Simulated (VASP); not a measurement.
Consider the following.

```xyz
4
Lattice="3.7074 0.0000 0.0000 -1.8537 3.2107 0.0000 0.0000 0.0000 5.6551" Properties=species:S:1:pos:R:3 pbc="T T T"
Mn     0.0000     0.0000     0.0000
Mn     0.0000     0.0000     2.8275
As     1.8537     1.0702     4.2413
As     0.0000     2.1405     1.4138
```

These are PBE GGA, VASP's PBE PAW potentials (set 64) (plane waves; VASP) values and carry that method's errors. Run with 300 eV cut-off, 7×7×4 Γ-centred mesh, Fermi-Dirac smearing of 0.10 eV, potentials Mn_pv As.

At this cut-off the stress carries a Pulay error, which pulls relaxed volumes low. The run has a spin-polarised start. It ended ferromagnetic. Other spin orders were not tried in this run.

Question: Give the stress tensor in GPa (positive for a compressed cell).

Answer: 
```
-2.73   0.00   0.00
 0.00  -2.73   0.00
 0.00   0.00  -4.55
```
The pressure is its mean diagonal, -3.34 GPa.

The structure comes from a computed database's MnAs entry; how it stands against other phases isn't given here. The cell was not relaxed at this level.
